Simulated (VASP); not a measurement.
These are rev-vdW-DF2, VASP's PBE PAW potentials (set 64) (plane waves; VASP 6.6.1) values and carry that method's errors.

A VASP calculation is set up with these files.

INCAR:
```
! general
SYSTEM    =  MnO2
PREC      =  Accurate
ENCUT     =  520
LREAL     =  F
LASPH     =  T
ICHARG    =  11

! electronic loop
EDIFF     =  1E-7
NELM      =  100
ALGO      =  Normal
LMAXMIX   =  4

! smearing
ISMEAR    =  0
SIGMA     =  0.05

! functional
GGA       =  MK
LUSE_VDW  =  T
AGGAC     =  0.0
PARAM1    =  0.1234568
PARAM2    =  0.7114
ZAB_VDW   =  -1.8867

! spin
ISPIN     =  2
MAGMOM    =  2.4 -2.4 -0.0 2*0.0 -0.0

! output
LWAVE     =  F
LCHARG    =  F
LORBIT    =  11
```

### KPOINTS
```
k-points along high-symmetry lines
8
Line-mode
Reciprocal
  0.000000   0.000000   0.000000 ! GAMMA
  0.500000   0.500000   0.000000 ! Y

  0.500000   0.500000   0.000000 ! Y
  0.500000   0.500000   0.000000 ! C_0

  0.500000  -0.500000   0.000000 ! SIGMA_0
  0.000000   0.000000   0.000000 ! GAMMA

  0.000000   0.000000   0.000000 ! GAMMA
  0.000000   0.000000   0.500000 ! Z

  0.000000   0.000000   0.500000 ! Z
  0.500000  -0.500000   0.500000 ! A_0

  0.500000   0.500000   0.500000 ! E_0
  0.500000   0.500000   0.500000 ! T

  0.500000   0.500000   0.500000 ! T
  0.500000   0.500000   0.000000 ! Y

  0.000000   0.000000   0.000000 ! GAMMA
  0.500000   0.000000   0.000000 ! S

  0.500000   0.000000   0.000000 ! S
  0.500000   0.000000   0.500000 ! R

  0.500000   0.000000   0.500000 ! R
  0.000000   0.000000   0.500000 ! Z

  0.000000   0.000000   0.500000 ! Z
  0.500000   0.500000   0.500000 ! T
```

**POSCAR**
```
MnO2
1
    4.3994003251    -0.0000000000     0.0000000000
   -0.0000000000     4.3994003251     0.0000000000
    0.0000000000     0.0000000000     2.8521066724
Mn O
2 4
Direct
  0.0000000000   0.0000000000   1.0000000000
  0.5000000000   0.5000000000   0.5000000000
  0.3035189134   0.3035189134   0.0000000000
  0.8035189134   0.1964810866   0.5000000000
  0.1964810866   0.8035189134   0.5000000000
  0.6964810866   0.6964810866   0.0000000000
```

POTCAR, in this order: Mn_pv O (PBE.64 set). Program: vasp_std. Read from the step before: CHGCAR.

What VASP printed:

### OUTCAR
```
 ion  position               nearest neighbor table
   1  0.000  0.000  0.000-   4 1.88   5 1.88   4 1.88   5 1.88   3 1.89   6 1.89
   2  0.500  0.500  0.500-   3 1.88   6 1.88   3 1.88   6 1.88   5 1.89   4 1.89
   3  0.304  0.304  0.000-   2 1.88   2 1.88   1 1.89
   4  0.804  0.196  0.500-   1 1.88   1 1.88   2 1.89
   5  0.196  0.804  0.500-   1 1.88   1 1.88   2 1.89
   6  0.696  0.696  0.000-   2 1.88   2 1.88   1 1.89
  LATTYP: Found a simple tetragonal cell.
 ALAT       =     4.3994003251
 C/A-ratio  =     0.6482944178
 Subroutine PRICEL returns:
 Original cell was already a primitive cell.
 Subroutine GETGRP returns: Found 16 space group operations
The static configuration has the point symmetry D_2h.
 The point group associated with its full space group is D_4h.
The dynamic configuration has the point symmetry D_2h.
The overall configuration has the point symmetry D_2h.
 Subroutine INISYM returns: Found 16 space group operations
   k-points           NKPTS =     88   k-points in BZ     NKDIM =     88   number of bands    NBANDS=     30
   number of dos      NEDOS =    301   number of ions     NIONS =      6
   total plane-waves  NPLWV =  31104
   dimension x,y,z NGX =    36 NGY =   36 NGZ =   24
   dimension x,y,z NGXF=    72 NGYF=   72 NGZF=   48
   ions per type =               2   4
   PREC   = accura    normal or accurate (medium, high low for compatibility)
...
```

**OSZICAR**
```
       N       E                     dE             d eps       ncg     rms          rms(c)
DAV:   1     0.593022388129E+03    0.59302E+03   -0.29766E+04 10704   0.207E+03
DAV:   2     0.186212280614E+02   -0.57440E+03   -0.54905E+03 11702   0.568E+02
DAV:   3    -0.343836311527E+02   -0.53005E+02   -0.50317E+02 13146   0.168E+02
DAV:   4    -0.366323454427E+02   -0.22487E+01   -0.18392E+01 12216   0.302E+01
DAV:   5    -0.366851815309E+02   -0.52836E-01   -0.52637E-01 11758   0.458E+00
DAV:   6    -0.366862640321E+02   -0.10825E-02   -0.10825E-02 11540   0.693E-01
DAV:   7    -0.366862994490E+02   -0.35417E-04   -0.35416E-04 12800   0.125E-01
DAV:   8    -0.366863006624E+02   -0.12133E-05   -0.12133E-05 11604   0.223E-02
DAV:   9    -0.366863007124E+02   -0.50034E-07   -0.50336E-07  9404   0.454E-03
   1 F= -.36686301E+02 E0= -.36685203E+02  d E =-.219445E-02  mag=     0.0000
```

**OUTCAR**
```



 magnetization (x)

# of ion       s       p       d       tot
------------------------------------------
    1        0.015   0.019   2.293   2.327
    2       -0.015  -0.019  -2.293  -2.327
    3       -0.001   0.012   0.000   0.011
    4        0.001  -0.012   0.000  -0.011
    5        0.001  -0.012   0.000  -0.011
    6       -0.001   0.012   0.000   0.011
--------------------------------------------------
tot          0.000   0.000   0.000   0.000
```
(Selected blocks of OUTCAR.)

OUTCAR:
```
 val. band max:        5.1873096946   @ k =   0.5000   0.5000   0.2143

 cond. band min:       5.2412460356   @ k =   0.5000   0.5000   0.1429



 spin component 1

 k-point     1 :       0.0000    0.0000    0.0000
  band No.  band energies     occupation
      1     -45.1226      1.00000
      2     -45.0220      1.00000
      3     -44.9556      1.00000
      4     -42.4486      1.00000
      5     -42.4179      1.00000
      6     -42.3891      1.00000
      7     -14.6038      1.00000
      8     -12.6964      1.00000
      9     -12.3899      1.00000
     10     -12.2884      1.00000
     11      -2.5138      1.00000
     12      -1.6752      1.00000
     13      -1.1320      1.00000
     14      -0.3992      1.00000
     15       0.0674      1.00000
     16       1.2340      1.00000
     17       1.3027      1.00000
     18       1.8485      1.00000
     19       3.0385      1.00000
     20       3.1242      1.00000
     21       3.6488      1.00000
     22       3.7371      1.00000
     23       4.1154      1.00000
     24       4.1707      1.00000
     25       4.8253      1.00000
     26       4.9841      1.00000
     27       5.5110      0.00000
     28       6.4184      0.00000
     29       7.1427      0.00000
     30       8.4247      0.00000

 k-point     2 :       0.0714    0.0714    0.0000
  band No.  band energies     occupation
      1     -45.1226      1.00000
      2     -45.0220      1.00000
      3     -44.9556      1.00000
      4     -42.4486      1.00000
      5     -42.4179      1.00000
      6     -42.3892      1.00000
      7     -14.5644      1.00000
      8     -12.7358      1.00000
      9     -12.4010      1.00000
     10     -12.3013      1.00000
     11      -2.4555      1.00000
     12      -1.6099      1.00000
     13      -1.0658      1.00000
     14      -0.4023      1.00000
     15       0.0946      1.00000
     16       1.0864      1.00000
     17       1.3237      1.00000
...
```

The density is held fixed in this step, so its total energy and stress have no physical meaning.

The compound is MnO2 in the rutile structure. It was relaxed first. The two Mn moments are antiparallel. The band edges that VASP prints are only the highest filled and lowest empty levels on this path, not the edges of a gap: the number of filled bands changes from one k-point to another, so at this level the antiferromagnet is a metal.
